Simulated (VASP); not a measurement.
Input:

```
AgCl
1.0
    0.00000     2.79853     2.79853
    2.79853     0.00000     2.79853
    2.79853     2.79853     0.00000
Ag Cl
1 1
Direct
  0.00000   0.00000   0.00000
  0.50000   0.50000   0.50000
```

The numbers are results of PBE GGA, VASP's PBE PAW potentials (set 64) (plane waves; VASP 6.6.1), not measurements. Run with 480 eV cut-off, 8×8×8 Γ-centred mesh, Gaussian smearing of 0.050 eV, potentials Ag Cl.

Stress in GPa, positive for a compressed cell; the cube axes lie along x, y and z, and the ions stay on their sites.

```tsv
strain	σxx	σyy	σzz
none	0.21	0.21	0.21
εyy = -0.5 %, εzz = -0.5 %	0.60	0.70	0.70
εyy = -1.0 %	0.60	0.80	0.60
```

Task: Fit C11 and C12 to these rows, and predict the stress for εxx = -4.0 %, εyy = -4.0 %, εzz = -4.0 %.

Result: Least squares on Δσ_i = −C11 ε_i − C12 (ε_j + ε_k) over all components shown gives C11 = 59 GPa and C12 = 39 GPa, and so σxx, σyy, σzz = 5.69, 5.69, 5.69 GPa. The run gave 7.54, 7.54, 7.54 GPa; the difference holds the non-linear terms and numerical noise.

Left out are shears, moved atoms, failed runs and, from the fit, strains over 2.5 %.

The compound is AgCl in the rock salt structure.
